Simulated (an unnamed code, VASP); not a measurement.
# Cross-check of TeWSe between VASP and the unnamed code, part 3 of 3

One calculation is typed for both programs; each brings its own data sets. How far apart do they land? The cell is taken from a series of runs on this material, whose earlier steps may have relaxed, scaled, displaced or heated it; both programs get it as it stands.

VASP 6.6.1 and the unnamed code.

So far: Starting point; the unnamed code: zone-centre phonons, PBEsol, pair 1; VASP: zone-centre phonons, PBEsol, pair 1; Comparison.

### 5. VASP: zone-centre phonons, PBEsol, pair 2

Level of this step: PBEsol, no spin polarisation; plane waves and PAW (W, Se, Te) (VASP).

Second derivatives magnify differences that forces hide, and they need a tight electronic threshold.

File INCAR:

```
SYSTEM = TeWSe
PREC = Accurate
ENCUT = 600
EDIFF = 1E-08
NELM = 120
ISMEAR = 0
SIGMA = 0.01
LREAL = .FALSE.
ALGO = Normal
GGA = PS
NBANDS = 15
LASPH = .TRUE.
LORBIT = 11
LWAVE = .FALSE.
LCHARG = .FALSE.
ISIF = 2
IBRION = 8
GGA_COMPAT = .FALSE.
EFERMI = MIDGAP
NELMDL = -8
KPAR = 2
```

File POSCAR:

```
TeWSe
1.0
    3.4827699393      0.0000000000      0.0000000000
   -1.7413849696      2.9283177116      0.0000000000
    0.0000000000      0.0000000000     30.4000000000
W Se Te
1 1 1
Direct
    0.3317925907      0.6635851814      0.3305619679
    0.6674721813      0.3349443627      0.3831827256
    0.6674018945      0.3348037891      0.2698079381
```

File KPOINTS:

```
Automatic mesh
0
Gamma
9 9 1
0 0 0
```

PAW data sets: W, Se and Te (PBE family, release 64).

The run is started by

```bash
$ mpirun -np 2 vasp_std
```

Numbers of over 12 decimals in the logs are rounded to 6 here.

Log:

```text
[banner, memory and clock lines left out]
running    2 mpi-ranks, on    1 nodes
[...]
[... a notice as in an earlier step ...]

 LDA part: xc-table for (Slater+PW92), standard interpolation
 POSCAR, INCAR and KPOINTS ok, starting setup
[...]
entering main loop
       N       E                     dE             d eps       ncg     rms          rms(c)
DAV:   1     0.131071524990E+03    0.13107E+03   -0.57218E+03   750   0.918E+02
DAV:   2    -0.645117163752E+01   -0.13752E+03   -0.12855E+03  1316   0.151E+02
DAV:   3    -0.226171442697E+02   -0.16166E+02   -0.16021E+02  1051   0.649E+01
DAV:   4    -0.230178875142E+02   -0.40074E+00   -0.39834E+00   997   0.129E+01
[...]
DAV:  30    -0.220800798340E+02   -0.55222E-07    0.26087E-10   718   0.774E-05    0.584E-05
DAV:  31    -0.220800798592E+02   -0.25191E-07    0.55764E-10   704   0.411E-05    0.308E-05
DAV:  32    -0.220800798633E+02   -0.41730E-08    0.73037E-10   711   0.182E-05
   1 F= -.22080080E+02 E0= -.22080080E+02  d E =0.000000E+00
[...]
RMM:  10    -0.357992025453E-01    0.96158E-07    0.15660E-09  1392   0.256E-05    0.197E-05
RMM:  11    -0.357991672430E-01    0.35302E-07   -0.15655E-09  1330   0.949E-06    0.582E-06
RMM:  12    -0.357991610004E-01    0.62426E-08   -0.52873E-09  1276   0.345E-06    0.184E-06
 first order change of Fermi-energy   0.12545E-02
 force on displaced ion       3 direction 2 :  -0.000  -7.384   0.317
 Linear response progress:
  Degree of freedom:   9/  9
       N       E                     dE             d eps       ncg     rms          rms(c)
RMM:   1    -0.897956130188E-01   -0.89796E-01    0.49993E-02  1809   0.110E+00
RMM:   2    -0.888539429219E-01    0.94167E-03   -0.23351E-03  1213   0.297E-01    0.214E-01
RMM:   3    -0.886666766950E-01    0.18727E-03   -0.50929E-04  1222   0.127E-01    0.185E-01
RMM:   4    -0.886423615989E-01    0.24315E-04   -0.19143E-04  1272   0.609E-02    0.823E-02
[...]
RMM:  14    -0.886615935383E-01   -0.10545E-08   -0.11848E-07  1474   0.161E-04    0.342E-05
RMM:  15    -0.886616327940E-01   -0.39256E-07   -0.53307E-09  1472   0.843E-05    0.172E-05
RMM:  16    -0.886616292743E-01    0.35197E-08   -0.60031E-08  1471   0.660E-05    0.850E-06
 first order change of Fermi-energy  -0.11309E+01
 force on displaced ion       3 direction 3 :   0.000   0.316 -13.977
 Linear response finished
```

Parts of OUTCAR (step 5):

```text
  Total       -2.0193878     -0.4942535     -0.1305742     -0.0000000      0.0013787      0.0000000
  in kB      -10.4355114     -2.5541344     -0.6747630     -0.0000000      0.0071248      0.0000000
  external PRESSURE =      -4.5548029 kB  Pullay stress =       0.0000000 kB

 POSITION                                       TOTAL-FORCE (eV/Angst)
 -----------------------------------------------------------------------------------
      0.00000      1.94319     10.04908         0.000000      0.001129     -0.011723
      1.74138      0.98082     11.64875        -0.000000     -0.000106     -0.029956
      1.74138      0.98041      8.20216        -0.000000     -0.001023      0.041679
 -----------------------------------------------------------------------------------
    total drift:                                0.000000     -0.000055     -0.000076

[... 1 part as in an earlier step ...]

[... 1 further part left out ...]
```

### 6. The unnamed code: zone-centre phonons, PBEsol, pair 2

The same cell, functional and mesh now go to the unnamed code, which takes its cutoff from its data sets.

The cell is taken from a series of runs on this material, whose earlier steps may have relaxed, scaled, displaced or heated it; both programs get it as it stands.

File input.yaml:

```yaml
crystal:
  lattice:
    - [3.4827699393, 0.0, 0.0]
    - [-1.7413849696, 2.9283177116, 0.0]
    - [0.0, 0.0, 30.4]
  atoms:
    - { symbol: W, position: [0.3317925907, 0.6635851814, 0.3305619679] }
    - { symbol: Se, position: [0.6674721814, 0.3349443627, 0.3831827256] }
    - { symbol: Te, position: [0.6674018946, 0.3348037891, 0.2698079381] }
  periodic: [true, true, false]
kpoints:
  mp_grid: { grid: [9, 9, 1] }
hamiltonian:
  xc: pbesol
  pseudopotentials: { kind: paw, paw: { folder: soft_1 }, xc_functional: pbe }
scf:
  occupations: { method: fixed }
output:
  eigenvalues: true
phonons:
  method: dfpt
```

The run is started by

```bash
$ dft run input.yaml --threads 4 --pin off --max-ram 16384MiB --backend cpu --events-out ev --progress --plain --runs-dir out
```

Log:

```text
[...]
Crystal: 3 atoms, lattice volume = 310.039 Å³
Basis set: ecut = 420 eV, 6025 PW (Γ), exchange–correlation on 48×48×432 points (8 copies of the dense FFT grid, shifted against one another)
Bands: 28, of which v1, the nominal top of the filled ones, is band 23 counted from 1 (22 counted from 0)
Symmetry: 2 space group operations
k-points: 25 of 81 (time reversal used)
[...]
k-point 24: bands = [... 19 lower, -8.1731, -7.7090, -6.5472, -5.4371, -3.3429, -2.9553, -2.2151, -0.9275, ... 1 higher]
  ° read free of the cell's end (the report's vacuum.weakly_bound_levels)
[...]
ASR residual: 1.270e-4 → 0.000e0 eV/Å²; symmetrization residual: 7.772e-5 eV/Å²
  ASR residual per site (eV/Å²): 1.14e-4 4.37e-5 1.27e-4
  Γ frequencies (cm⁻¹): 0.00 0.00 0.00 138.67 139.93 202.12 221.20 225.48 278.90
[...]
[key lines of the parts left out:]
SCF converged after 14 iterations
Free energy (F): -22584.247911 eV
Fermi energy:    -5.042106 eV
```

Run time: 74 s. Hardware: 4 threads of Arm Neoverse V1, shared host; peak memory 1.2 GiB.

### 7. Comparison

What differs besides the data sets and the points named for the pairs above, as far as they apply: the data sets hold 46 valence electrons in the unnamed code (on its PAW soft_1 files) and 18 in VASP. Total energies have different zeros and are not compared.

The two programs side by side:

```
             quantity  unnamed  VASP  difference
optical mode 1 (cm⁻¹)   138.7  138.7     +0.00 %
optical mode 2 (cm⁻¹)   139.9  139.9     +0.06 %
optical mode 3 (cm⁻¹)   202.1  203.3     -0.57 %
optical mode 4 (cm⁻¹)   221.2  221.4     -0.07 %
optical mode 5 (cm⁻¹)   225.5  225.7     -0.08 %
optical mode 6 (cm⁻¹)   278.9  279.4     -0.17 %
```

Modes are paired by rising frequency, not by their patterns, so a pair may set unlike modes beside each other; they are those without the splitting of longitudinal modes. Where the cell holds vacuum, a pressure given here is an average over it and none of the material.

### 8. The unnamed code: zone-centre phonons, PBEsol, pair 3

Second derivatives magnify differences that forces hide, and they need a tight electronic threshold.

The cell is taken from a series of runs on this material, whose earlier steps may have relaxed, scaled, displaced or heated it; both programs get it as it stands.

input.yaml, the sections that differ from step 6:

```yaml
crystal:
  lattice:
    - [3.3813300381, 0.0, 0.0]
    - [-1.690665019, 3.0161672429, 0.0]
    - [0.0, 0.0, 30.4]
  atoms:
    - { symbol: W, position: [0.3347485291, 0.6694970582, 0.3305621757] }
    - { symbol: Se, position: [0.6659200468, 0.3318400936, 0.3831832612] }
    - { symbol: Te, position: [0.6659980908, 0.3319961817, 0.2698071947] }
  periodic: [true, true, false]
# kpoints, hamiltonian, scf, output, phonons: as in step 6
```

Log:

```text
[...]
Crystal: 3 atoms, lattice volume = 310.039 Å³
Basis set: ecut = 420 eV, 6063 PW (Γ), exchange–correlation on 48×48×432 points (8 copies of the dense FFT grid, shifted against one another)
Bands: 28, of which v1, the nominal top of the filled ones, is band 23 counted from 1 (22 counted from 0)
Symmetry: 2 space group operations
k-points: 25 of 81 (time reversal used)
[...]
k-point 24: bands = [... 19 lower, -8.2333, -7.5588, -6.4686, -5.5924, -3.4092, -2.5769, -2.3448, -0.8329, ... 1 higher]
  ° read free of the cell's end (the report's vacuum.weakly_bound_levels)
[...]
ASR residual: 9.604e-5 → 0.000e0 eV/Å²; symmetrization residual: 6.869e-5 eV/Å²
  ASR residual per site (eV/Å²): 9.60e-5 2.29e-5 9.44e-5
  Γ frequencies (cm⁻¹): 0.00 0.00 0.00 138.50 140.09 202.07 221.42 225.32 278.88
[...]
[key lines of the parts left out:]
SCF converged after 14 iterations
Free energy (F): -22584.247393 eV
Fermi energy:    -5.041948 eV
```

Wall time 68 s (4 threads of Arm Neoverse V1, shared host); peak memory 1.2 GiB.

### 9. VASP: zone-centre phonons, PBEsol, pair 3

The same cell, functional and mesh now go to VASP, with its own data sets.

INCAR is that of step 5.

File POSCAR:

```
TeWSe
1.0
    3.3813300381      0.0000000000      0.0000000000
   -1.6906650190      3.0161672429      0.0000000000
    0.0000000000      0.0000000000     30.4000000000
W Se Te
1 1 1
Direct
    0.3347485291      0.6694970582      0.3305621757
    0.6659200468      0.3318400936      0.3831832612
    0.6659980909      0.3319961817      0.2698071947
```

KPOINTS is that of step 5.

The run is started by

```bash
$ mpirun -np 2 vasp_std
```

Log:

```text
[... set-up lines as in an earlier step ...]
 entering main loop
       N       E                     dE             d eps       ncg     rms          rms(c)
DAV:   1     0.133184710728E+03    0.13318E+03   -0.57726E+03   750   0.926E+02
DAV:   2    -0.567566719207E+01   -0.13886E+03   -0.12865E+03  1232   0.150E+02
DAV:   3    -0.225599791453E+02   -0.16884E+02   -0.16700E+02  1079   0.654E+01
DAV:   4    -0.230162824534E+02   -0.45630E+00   -0.45351E+00   948   0.138E+01
[...]
DAV:  30    -0.220795483576E+02   -0.80908E-07   -0.79897E-11   655   0.908E-05    0.645E-05
DAV:  31    -0.220795483787E+02   -0.21124E-07    0.56428E-10   746   0.424E-05    0.214E-05
DAV:  32    -0.220795483836E+02   -0.49029E-08    0.70466E-10   669   0.204E-05
   1 F= -.22079548E+02 E0= -.22079548E+02  d E =0.000000E+00
 Linear response reoptimize wavefunctions to high precision
DAV:   1    -0.220795483865E+02   -0.28376E-08    0.71674E-10   704   0.181E-05
DAV:   2    -0.220795483865E+02    0.45475E-11    0.73916E-10   795   0.732E-06
 Linear response DOF=           9
 Linear response progress:
[...]
RMM:  10    -0.366682185511E-01    0.97721E-07    0.30796E-09  1386   0.283E-05    0.224E-05
RMM:  11    -0.366681805625E-01    0.37989E-07    0.22068E-09  1342   0.128E-05    0.636E-06
RMM:  12    -0.366681711018E-01    0.94607E-08    0.50115E-09  1294   0.696E-06    0.144E-06
 first order change of Fermi-energy  -0.37926E-02
 force on displaced ion       3 direction 2 :  -0.000  -7.222  -0.309
 Linear response progress:
  Degree of freedom:   9/  9
       N       E                     dE             d eps       ncg     rms          rms(c)
RMM:   1    -0.898580664813E-01   -0.89858E-01    0.49484E-02  1806   0.110E+00
RMM:   2    -0.888616599436E-01    0.99641E-03   -0.23275E-03  1215   0.298E-01    0.214E-01
RMM:   3    -0.886737955657E-01    0.18786E-03   -0.51142E-04  1225   0.127E-01    0.185E-01
RMM:   4    -0.886496052197E-01    0.24190E-04   -0.19322E-04  1276   0.609E-02    0.824E-02
[...]
RMM:  17    -0.886689029764E-01   -0.30712E-07   -0.14677E-07  1426   0.364E-05    0.714E-06
RMM:  18    -0.886689195853E-01   -0.16609E-07   -0.50772E-08  1387   0.211E-05    0.500E-06
RMM:  19    -0.886689207256E-01   -0.11403E-08   -0.15065E-08  1269   0.125E-05    0.176E-06
 first order change of Fermi-energy  -0.11318E+01
 force on displaced ion       3 direction 3 :  -0.000  -0.315 -13.977
 Linear response finished
```

Hardware: 2 MPI ranks of Intel Xeon 6975P-C (Granite Rapids), shared host.

From OUTCAR (step 9):

```text
  Total       -0.4394325     -2.0716426     -0.1305808     -0.0000000     -0.0012136     -0.0000000
  in kB       -2.2708382    -10.7055466     -0.6747971     -0.0000000     -0.0062714     -0.0000000
  external PRESSURE =      -4.5503939 kB  Pullay stress =       0.0000000 kB

 POSITION                                       TOTAL-FORCE (eV/Angst)
 -----------------------------------------------------------------------------------
      0.00000      2.01932     10.04909        -0.000000     -0.001249     -0.011734
      1.69067      1.00089     11.64877         0.000000      0.000274     -0.029920
      1.69067      1.00136      8.20214         0.000000      0.000975      0.041654
 -----------------------------------------------------------------------------------
    total drift:                                0.000000     -0.000217      0.000004

[... 1 part as in an earlier step ...]

[... 1 further part left out ...]
```

### 10. Side by side

What differs besides the data sets and the points named for the pairs above, as far as they apply: the data sets hold 46 valence electrons in the unnamed code (on its PAW soft_1 files) and 18 in VASP. Total energies have different zeros and are not compared.

Compared:

```
             quantity  unnamed  VASP  difference
optical mode 1 (cm⁻¹)   138.5  138.5     +0.02 %
optical mode 2 (cm⁻¹)   140.1  140.0     +0.07 %
optical mode 3 (cm⁻¹)   202.1  203.2     -0.57 %
optical mode 4 (cm⁻¹)   221.4  221.6     -0.09 %
optical mode 5 (cm⁻¹)   225.3  225.5     -0.09 %
optical mode 6 (cm⁻¹)   278.9  279.4     -0.17 %
```

Modes are paired by rising frequency, not by their patterns, so a pair may set unlike modes beside each other; they are those without the splitting of longitudinal modes. Where the cell holds vacuum, a pressure given here is an average over it and none of the material.

### 11. Results

| Property | Result |
| --- | --- |
| r.m.s. difference of the optical zone-centre modes, each program's sorted by frequency (zone-centre phonons, PBEsol, pair 1) | 0.54 cm⁻¹ |
| difference in optical mode 3 (zone-centre phonons, PBEsol, pair 1) | -0.6 % |
| r.m.s. difference of the optical zone-centre modes, each program's sorted by frequency (zone-centre phonons, PBEsol, pair 2) | 0.52 cm⁻¹ |
| difference in optical mode 3 (zone-centre phonons, PBEsol, pair 2) | -0.6 % |
| r.m.s. difference of the optical zone-centre modes, each program's sorted by frequency (zone-centre phonons, PBEsol, pair 3) | 0.53 cm⁻¹ |
| difference in optical mode 3 (zone-centre phonons, PBEsol, pair 3) | -0.6 % |

What this shows: The r.m.s. difference of the optical zone-centre modes, each program's sorted by frequency is 0.54 cm⁻¹ (zone-centre phonons, PBEsol, pair 1). The data sets hold unlike numbers of valence electrons (46 in the unnamed code and 18 in VASP), so part of the differences may come from the potentials. Among the rows given in per cent, the largest difference of the zone-centre phonons, PBEsol, pair 1 pair is in optical mode 3, -0.6 %. Among the rows given in per cent, the largest difference of the zone-centre phonons, PBEsol, pair 2 pair is in optical mode 3, -0.6 %. Among the rows given in per cent, the largest difference of the zone-centre phonons, PBEsol, pair 3 pair is in optical mode 3, -0.6 %. Such differences can come from data sets, numerical settings and the points named under the comparisons, not from the functional's error against experiment.

[Lines on the potential files, build, host, timing and source positions are cut from VASP's logs without a mark.]

[Logs are printed without paths, hosts, clocks, repeated set-up lines and the standing remarks that a program may print on its own settings, such as how far it seeks lower states.]

[Hosts, paths, dates, database ids (printed as entryN), source tags and the programs' standing remarks are cut or masked in the printed files.]

[VASP runs that did not converge can be left out without a line of their own.]
